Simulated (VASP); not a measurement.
# LuTl3 (Pm-3m) in VASP: further runs

LuTl3 is run at these levels: PBEsol; tasks: single point.

All numbers are computed with VASP 6.6.1; they aren't measurements. Logs are shortened: lines on timing, memory, paths and dates and some standing lists are left out, and cuts for length are marked.

**1. The cell of the first run**

Symmetry: Pm-3m, No. 221, cubic system. The conventional cell has a = 4.653 Å, b = 4.653 Å, c = 4.653 Å, α = 90.00°, β = 90.00°, γ = 90.00°. Within 4.3 Å of Lu (site symmetry m-3m) lie 12 Tl at 3.29 Å. Within 4.3 Å of Tl (site symmetry 4/mmm) lie 4 Lu at 3.29 Å and 8 Tl at 3.29 Å.

**2. Single point, PBEsol**

INCAR reads:

```
SYSTEM = LuTl3
ALGO = Normal
EDIFF = 1E-6
ENCUT = 520
GGA = PS
ISIF = 2
ISMEAR = 0
LASPH = .True.
LCHARG = .False.
LREAL = .False.
LWAVE = .False.
NBANDS = 40
NELM = 100
PREC = Accurate
SIGMA = 0.05
```

KPOINTS reads:

```
k-points
0
Gamma
  8 8 8
  0 0 0
```

POSCAR reads:

```
LuTl3
1.0
    4.6529976432      0.0000000000      0.0000000000
    0.0000000000      4.6529976432      0.0000000000
    0.0000000000      0.0000000000      4.6529976432
Lu Tl
1 3
Direct
    0.0000000000      0.0000000000      0.0000000000
    0.0000000000      0.5000000000      0.5000000000
    0.5000000000      0.5000000000      0.0000000000
    0.5000000000      0.0000000000      0.5000000000
```

Potentials or basis: VASP PAW PBE potentials, release 64 (Lu, Tl_d).

Command:

```sh
cat potpaw_PBE.64/Lu/POTCAR potpaw_PBE.64/Tl_d/POTCAR > POTCAR
mpirun -np 1 vasp_std > vasp.out
```

OUTCAR:

```text
SYSTEM = LuTl3
   EDIFF = 1E-6
   ENCUT = 520
   GGA = PS
   ISIF = 2
   ISMEAR = 0
   LASPH = .True.
   LREAL = .False.
   NELM = 100
   PREC = Accurate

 ion  position               nearest neighbor table
   1  0.000  0.000  0.000-   2 3.29   3 3.29   4 3.29   2 3.29   4 3.29   2 3.29   3 3.29   2 3.29
                             3 3.29   4 3.29   4 3.29   3 3.29
   2  0.000  0.500  0.500-   1 3.29   3 3.29   4 3.29   1 3.29   3 3.29   1 3.29   4 3.29   1 3.29
                             3 3.29   4 3.29   3 3.29   4 3.29
   3  0.500  0.500  0.000-   1 3.29   2 3.29   4 3.29   2 3.29   4 3.29   1 3.29   4 3.29   4 3.29
                             1 3.29   2 3.29   2 3.29   1 3.29
   4  0.500  0.000  0.500-   1 3.29   2 3.29   3 3.29   1 3.29   3 3.29   2 3.29   3 3.29   3 3.29
                             1 3.29   2 3.29   1 3.29   2 3.29

  LATTYP: Found a simple cubic cell.
 ALAT       =     4.6529976432

  Lattice vectors:

 A1 = (   4.6529976432,   0.0000000000,   0.0000000000)
 A2 = (   0.0000000000,   4.6529976432,   0.0000000000)
 A3 = (   0.0000000000,   0.0000000000,   4.6529976432)

Analysis of symmetry for initial positions (statically):
=====================================================================
 Subroutine PRICEL returns:
 Original cell was already a primitive cell.

 Routine SETGRP: Setting up the symmetry group for a
 simple cubic supercell.

 Subroutine GETGRP returns: Found 48 space group operations
 (whereof 48 operations were pure point group operations)
 out of a pool of 48 trial point group operations.

The static configuration has the point symmetry O_h .

Analysis of symmetry for dynamics (positions and initial velocities):
=====================================================================
 Subroutine PRICEL returns:
 Original cell was already a primitive cell.

 Routine SETGRP: Setting up the symmetry group for a
 simple cubic supercell.

 Subroutine GETGRP returns: Found 48 space group operations
 (whereof 48 operations were pure point group operations)
 out of a pool of 48 trial point group operations.

The dynamic configuration has the point symmetry O_h .

 Subroutine INISYM returns: Found 48 space group operations
 (whereof 48 operations are pure point group operations),
 and found     1 'primitive' translations

----------------------------------------------------------------------------------------

                                     Primitive cell

  volume of cell :     100.7392

  direct lattice vectors                    reciprocal lattice vectors
     4.652997643  0.000000000  0.000000000     0.214915217  0.000000000  0.000000000
     0.000000000  4.652997643  0.000000000     0.000000000  0.214915217  0.000000000
     0.000000000  0.000000000  4.652997643     0.000000000  0.000000000  0.214915217

  length of vectors
     4.652997643  4.652997643  4.652997643     0.214915217  0.214915217  0.214915217

  position of ions in fractional coordinates (direct lattice)
     0.000000000  0.000000000  0.000000000
     0.000000000  0.500000000  0.500000000
     0.500000000  0.500000000  0.000000000
     0.500000000  0.000000000  0.500000000

  ion indices of the primitive-cell ions
   primitive index   ion index
                 1           1
                 2           2
                 3           3
                 4           4

----------------------------------------------------------------------------------------

 KPOINTS: k-points

Automatic generation of k-mesh.
 Grid dimensions read from file:
 generate k-points for:    8    8    8

 Generating k-lattice:

  Cartesian coordinates                     Fractional coordinates (reciprocal lattice)
     0.026864402  0.000000000  0.000000000     0.125000000  0.000000000  0.000000000
     0.000000000  0.026864402  0.000000000     0.000000000  0.125000000  0.000000000
     0.000000000  0.000000000  0.026864402     0.000000000  0.000000000  0.125000000

  Length of vectors
     0.026864402  0.026864402  0.026864402

  Shift w.r.t. Gamma in fractional coordinates (k-lattice)
     0.000000000  0.000000000  0.000000000

 Subroutine IBZKPT returns following result:
 ===========================================

 Found     35 irreducible k-points:

 Following reciprocal coordinates:
            Coordinates               Weight
  0.000000  0.000000  0.000000      1.000000
  0.125000  0.000000  0.000000      6.000000
  0.250000  0.000000  0.000000      6.000000
  0.375000  0.000000  0.000000      6.000000
  0.500000  0.000000  0.000000      3.000000
  0.125000  0.125000  0.000000     12.000000
[... 16 lines left out ...]
  0.375000  0.375000  0.125000     24.000000
  0.500000  0.375000  0.125000     24.000000
 [... further k-points ...]
   k-points           NKPTS =     35   k-points in BZ     NKDIM =     35   number of bands    NBANDS=     40
   number of dos      NEDOS =    301   number of ions     NIONS =      4
   total plane-waves  NPLWV =  46656
   dimension x,y,z NGX =    36 NGY =   36 NGZ =   36
   dimension x,y,z NGXF=    72 NGYF=   72 NGZF=   72
   ions per type =               1   3
   NGX,Y,Z   is equivalent  to a cutoff of  12.86, 12.86, 12.86 a.u.
   NGXF,Y,Z  is equivalent  to a cutoff of  25.72, 25.72, 25.72 a.u.
 SYSTEM =  LuTl3
   PREC   = accura    normal or accurate (medium, high low for compatibility)
   ISTART =      0    job   : 0-new  1-cont  2-samecut
   ICHARG =      2    charge: 1-file 2-atom 10-const
   ISPIN  =      1    spin polarized calculation?
   LNONCOLLINEAR =      F non collinear calculations
   LSORBIT =      F    spin-orbit coupling
   LASPH  =      T    aspherical Exc in radial PAW
   ENCUT  =  520.0 eV  38.22 Ry    6.18 a.u.   8.65  8.65  8.65*2*pi/ulx,y,z
   NELM   =    100;   NELMIN=  2; NELMDL= -5     # of ELM steps
   EDIFF  = 0.1E-05   stopping-criterion for ELM
   LREAL  =      F    real-space projection
   EDIFFG = 0.1E-04   stopping-criterion for IOM
   NSW    =      0    number of steps for IOM
   IBRION =     -1    ionic relax: 0-MD 1-quasi-New 2-CG
   NFREE  =      0    steps in history (QN), initial steepest desc. (CG)
   ISIF   =      2    stress and relaxation
   ISYM   =      2    0-nonsym 1-usesym 2-fastsym
   POTIM  = 0.5000    time-step for ionic-motion
   TEBEG  =    0.0;   TEEND  =   0.0 temperature during run
   PSTRESS=    0.0 pullay stress
   NELECT =      64.0000    total number of electrons
   NUPDOWN=      -1.0000    fix difference up-down
   EMIN   =  10.00;   EMAX   =-10.00  energy-range for DOS
   EFERMI =   0.00;   METHOD = LEGACY
   ISMEAR =     0;   SIGMA  =   0.05  broadening in eV -4-tet -1-fermi 0-gaus
   EFERMI_NEDOS =   21; number of points for ismear=-14 and -15
   IALGO  =     38    algorithm
   IMIX   =      4    mixing-type and parameters
     AMIX     =   0.40;   BMIX     =  1.00
     AMIX_MAG =   1.60;   BMIX_MAG =  1.00
  volume/ion in A,a.u.               =      25.18       169.96
  Fermi-wavevector in a.u.,A,eV,Ry     =   1.407350  2.659505 26.948146  1.980633
  Thomas-Fermi vector in A             =   2.529618
   LORBIT       =      0    0 simple, 1 ext, 2 COOP (PROOUT), +10 PAW based schemes
   GGA     = PS    functional components
   LHFCALC =     F    Hartree Fock is set to
   AEXX    =    0.0000 exact exchange contribution
   IVDW    =     0    specifies the selected vdW correction
   LEPSILON=     F    determine dielectric tensor
   LRPA    =     F    only Hartree local field effects (RPA)
 non-spin polarized calculation
 Gauss-broadening in eV      SIGMA  =   0.05
  energy-cutoff  :      520.00
  volume of cell :      100.74
 maximum number of plane-waves:      2800
 NGX is ok and might be reduce to    36
   NGX = 17   NGY = 17   NGZ = 17

 number of electron      63.9999989 magnetization

 Free energy of the ion-electron system (eV)
  ---------------------------------------------------
  ext. energy  EPLUGINS =         0.00000000
  ---------------------------------------------------
  free energy    TOTEN  =       -13.63050541 eV

  energy without entropy =      -13.62858211  energy(sigma->0) =      -13.62954376

 E-fermi :   6.7127     XC(G=0): -11.1568

 val. band max:        6.6989161453   @ k =   0.2500   0.1250   0.0000
 cond. band min:       6.7182521810   @ k =   0.5000   0.3750   0.0000
 fundamental gap:      0.0193360357
 Fermi energy:         6.7127227107

 k-point     1 :       0.0000    0.0000    0.0000
  band No.  band energies     occupation
      1     -50.2403      2.00000
      2     -20.8889      2.00000
      3     -20.8889      2.00000
      4     -20.8889      2.00000
      5      -5.4445      2.00000
      6      -5.3880      2.00000
[... 32 lines left out ...]
     39      10.8380      0.00000
     40      10.8380      0.00000

 k-point     2 :       0.1250    0.0000    0.0000
  band No.  band energies     occupation
      1     -50.2403      2.00000
      2     -20.8910      2.00000
      3     -20.8890      2.00000
      4     -20.8890      2.00000
      5      -5.4125      2.00000
      6      -5.3782      2.00000
[... 32 lines left out ...]
     39      11.3097      0.00000
     40      11.3097      0.00000

 k-point     3 :       0.2500    0.0000    0.0000
  band No.  band energies     occupation
      1     -50.2403      2.00000
      2     -20.8962      2.00000
      3     -20.8892      2.00000
      4     -20.8892      2.00000
      5      -5.3532      2.00000
      6      -5.3256      2.00000
[... 32 lines left out ...]
     39      11.3498      0.00000
     40      11.6301      0.00000

 k-point     4 :       0.3750    0.0000    0.0000
  band No.  band energies     occupation
      1     -50.2402      2.00000
      2     -20.9013      2.00000
      3     -20.8894      2.00000
      4     -20.8894      2.00000
      5      -5.3255      2.00000
      6      -5.2159      2.00000
[... 32 lines left out ...]
     39      11.1539      0.00000
     40      11.1539      0.00000
[... 772 lines left out ...]
     39      11.7548      0.00000
     40      11.8185      0.00000

 k-point    23 :       0.3750    0.3750    0.1250
  band No.  band energies     occupation
      1     -50.2401      2.00000
      2     -20.8995      2.00000
      3     -20.8986      2.00000
      4     -20.8911      2.00000
      5      -5.2074      2.00000
      6      -5.1267      2.00000
[... 32 lines left out ...]
     39      10.9363      0.00000
     40      12.2486      0.00000

 k-point    24 :       0.5000    0.3750    0.1250
  band No.  band energies     occupation
      1     -50.2401      2.00000
      2     -20.9007      2.00000
      3     -20.8987      2.00000
      4     -20.8911      2.00000
      5      -5.1577      2.00000
      6      -5.1223      2.00000
[... 32 lines left out ...]
     39      11.2961      0.00000
     40      11.5434      0.00000

 [... further k-points ...]

------------------------ aborting loop because EDIFF is reached ----------------------------------------

  FORCE on cell =-STRESS in cart. coord.  units (eV):
  Direction    XX          YY          ZZ          XY          YZ          ZX
  --------------------------------------------------------------------------------------
  -------------------------------------------------------------------------------------
  Total       -0.2248287     -0.2248287     -0.2248287     -0.0000000      0.0000000     -0.0000000
  in kB       -3.5757231     -3.5757231     -3.5757231     -0.0000000      0.0000000     -0.0000000
  external PRESSURE =      -3.5757231 kB  Pullay stress =       0.0000000 kB

 VOLUME and BASIS-vectors are now :
 -----------------------------------------------------------------------------
  energy-cutoff  :      520.00
  volume of cell :      100.74
      direct lattice vectors                 reciprocal lattice vectors
     4.652997643  0.000000000  0.000000000     0.214915217  0.000000000  0.000000000
     0.000000000  4.652997643  0.000000000     0.000000000  0.214915217  0.000000000
     0.000000000  0.000000000  4.652997643     0.000000000  0.000000000  0.214915217

 POSITION                                       TOTAL-FORCE (eV/Angst)
 -----------------------------------------------------------------------------------
      0.00000      0.00000      0.00000         0.000000      0.000000      0.000000
      0.00000      2.32650      2.32650         0.000000      0.000000      0.000000
      2.32650      2.32650      0.00000         0.000000      0.000000      0.000000
      2.32650      0.00000      2.32650         0.000000      0.000000      0.000000
 -----------------------------------------------------------------------------------
    total drift:                                0.000000      0.000000      0.000000

  FREE ENERGIE OF THE ION-ELECTRON SYSTEM (eV)
  ---------------------------------------------------
  free  energy   TOTEN  =       -13.6305054066 eV

  energy  without entropy=      -13.6285821131  energy(sigma->0) =      -13.62954376
```

Run time: 69 s. Hardware: 1 thread of AMD EPYC 9R45 (Zen 5), shared host; peak memory 0.26 GiB.

What came out:

```
Free energy            : -13.6305 eV
Pressure               : -0.4 GPa
Band gap on the k mesh : zero (bands 32 and 33 overlap by 2.81 eV)
```

Levels at points of the mesh, in eV from the Fermi level:
```tsv
k point	band 30	band 31	band 32	band 33	band 34	band 35
(0.00, 0.00, 0.00)	-1.61	-1.61	-1.61	2.36	2.46	2.46
(0.50, 0.00, 0.00)	-1.22	-1.22	-0.68	0.53	1.66	1.66
(0.50, 0.50, 0.00)	-4.06	-0.14	-0.14	1.12	2.09	2.32
(0.50, 0.50, 0.50)	-3.54	-2.57	-2.57	-2.57	0.95	3.08
```

Caveat: the PAW data sets were made with another functional, which shifts forces and pressure a little; spin-orbit coupling is left out, which moves the levels of the heavy elements.

(Continued in part 2 of 2.)
